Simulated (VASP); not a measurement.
Calculation: PBE GGA, VASP's PBE PAW potentials (set 64) (plane waves; VASP 6.6.1).

VASP input:

### INCAR
```
# general
SYSTEM = Mg
PREC   = Accurate
ENCUT  = 300
LREAL  = .FALSE.
LASPH  = .TRUE.

# electronic loop
EDIFF  = 1E-6
NELM   = 100
ALGO   = Normal

# smearing
ISMEAR = -1
SIGMA  = 0.05

# functional
GGA    = PE

# ions
ISIF   = 2

# output
LWAVE  = .FALSE.
LCHARG = .FALSE.
```

**POSCAR**
```
Mg
1
    3.1768300000     0.0000000000     0.0000000000
   -1.5884150000     2.7512150000     0.0000000000
    0.0000000000     0.0000000000    10.3188600000
Mg
4
Direct
 -0.0211190000  -0.0263280000  -0.0053080000
 -0.0026090000  -0.0093500000   0.5008500000
  0.3421450000   0.6848170000   0.2540180000
  0.6815830000   0.3508600000   0.7504400000
```

**KPOINTS**
```
Automatic
0
gamma
 7 7 2
0 0 0
```

POTCAR, in this order: Mg (PBE.64 set). Program: vasp_std.

The run wrote:

File OUTCAR:
```
 ion  position               nearest neighbor table
   1  0.979  0.974  0.995-   4 3.05   4 3.13   4 3.18   3 3.20   3 3.22   3 3.32
   2  0.997  0.991  0.501-   3 3.11   4 3.12   3 3.12   4 3.18   3 3.18   4 3.19
   3  0.342  0.685  0.254-   2 3.11   2 3.12   2 3.18   1 3.20   1 3.22   1 3.32
   4  0.682  0.351  0.750-   1 3.05   2 3.12   1 3.13   1 3.18   2 3.18   2 3.19
  LATTYP: Found a hexagonal cell.
 ALAT       =     3.1768300000
 C/A-ratio  =     3.2481624764
 Subroutine PRICEL returns:
 Original cell was already a primitive cell.
 Subroutine GETGRP returns: Found  1 space group operations
The static configuration has the point symmetry C_1 .
The dynamic configuration has the point symmetry C_1 .
 Subroutine INISYM returns: Found  1 space group operations
 Subroutine IBZKPT returns following result:
 Found     50 irreducible k-points:

 Following reciprocal coordinates:
            Coordinates               Weight
  0.000000  0.000000  0.000000      1.000000
  0.142857  0.000000  0.000000      2.000000
  0.000000  0.142857  0.000000      2.000000
 -0.142857  0.142857  0.000000      2.000000
  0.285714  0.000000  0.000000      2.000000
  0.000000  0.285714  0.000000      2.000000
 -0.285714  0.285714  0.000000      2.000000
  0.428571  0.000000  0.000000      2.000000
  0.000000  0.428571  0.000000      2.000000
 -0.428571  0.428571  0.000000      2.000000
  0.142857  0.142857  0.000000      2.000000
 -0.142857  0.285714  0.000000      2.000000
 -0.285714  0.142857  0.000000      2.000000
  0.285714  0.142857  0.000000      2.000000
 -0.142857  0.428571  0.000000      2.000000
 -0.428571  0.285714  0.000000      2.000000
 -0.285714  0.428571  0.000000      2.000000
  0.142857  0.285714  0.000000      2.000000
  0.428571 -0.142857  0.000000      2.000000
  0.428571  0.142857  0.000000      2.000000
 -0.142857 -0.428571  0.000000      2.000000
...
```

File OSZICAR:
```
       N       E                     dE             d eps       ncg     rms          rms(c)
DAV:   1     0.809126010456E+00    0.80913E+00   -0.19042E+03   800   0.441E+02
DAV:   2    -0.600315168202E+01   -0.68123E+01   -0.64174E+01  1200   0.400E+01
DAV:   3    -0.606811411666E+01   -0.64962E-01   -0.64470E-01  1152   0.508E+00
DAV:   4    -0.606827605904E+01   -0.16194E-03   -0.16194E-03  1096   0.226E-01
DAV:   5    -0.606827650548E+01   -0.44644E-06   -0.44680E-06  1104   0.872E-03    0.130E+00
DAV:   6    -0.605454264782E+01    0.13734E-01   -0.40517E-03  1184   0.403E-01    0.832E-01
DAV:   7    -0.603969813308E+01    0.14845E-01   -0.62468E-03   952   0.663E-01    0.440E-02
DAV:   8    -0.603960000025E+01    0.98133E-04   -0.22051E-04  1168   0.867E-02    0.235E-02
DAV:   9    -0.603959467488E+01    0.53254E-05   -0.37394E-05  1032   0.300E-02    0.452E-03
DAV:  10    -0.603959606324E+01   -0.13884E-05   -0.21752E-06   896   0.911E-03    0.877E-04
DAV:  11    -0.603959637207E+01   -0.30884E-06   -0.17420E-07   520   0.227E-03
   1 F= -.60395964E+01 E0= -.60322783E+01  d E =-.146361E-01
```

### OUTCAR
```
------------------------ aborting loop because EDIFF is reached ----------------------------------------
  FORCE on cell =-STRESS in cart. coord.  units (eV):
  Direction    XX          YY          ZZ          XY          YZ          ZX
  --------------------------------------------------------------------------------------
  Total       -0.0698957     -0.0337470      1.5369762     -0.0100121      0.0511140     -0.0077840
  in kB       -1.2416828     -0.5995096     27.3040774     -0.1778627      0.9080300     -0.1382820
  external PRESSURE =       8.4876284 kB  Pullay stress =       0.0000000 kB
  volume of cell :       90.19
      direct lattice vectors                 reciprocal lattice vectors
     3.176830000  0.000000000  0.000000000     0.314779198  0.181737887  0.000000000
    -1.588415000  2.751215000  0.000000000     0.000000000  0.363475773  0.000000000
     0.000000000  0.000000000 10.318860000     0.000000000  0.000000000  0.096909930
 POSITION                                       TOTAL-FORCE (eV/Angst)
 -----------------------------------------------------------------------------------
      1.56314      2.67878     10.26409         0.021996      0.083077      0.272986
      1.59498      2.72549      5.16820         0.000138      0.053243      0.049232
     -0.00084      1.88408      2.62118        -0.005702     -0.054972     -0.213392
      1.60796      0.96529      7.74369        -0.016432     -0.081347     -0.108827
 -----------------------------------------------------------------------------------
    total drift:                                0.000001     -0.000007     -0.000001
  FREE ENERGIE OF THE ION-ELECTRON SYSTEM (eV)
  ---------------------------------------------------
  free  energy   TOTEN  =        -6.0395963721 eV

  energy  without entropy=       -6.0249602420  energy(sigma->0) =       -6.03227831
```
(Selected blocks of OUTCAR.)

The structure comes from a computed database's Mg entry; how it stands against other phases isn't given here. The cell was not relaxed at this level, atoms are displaced from their ideal sites.
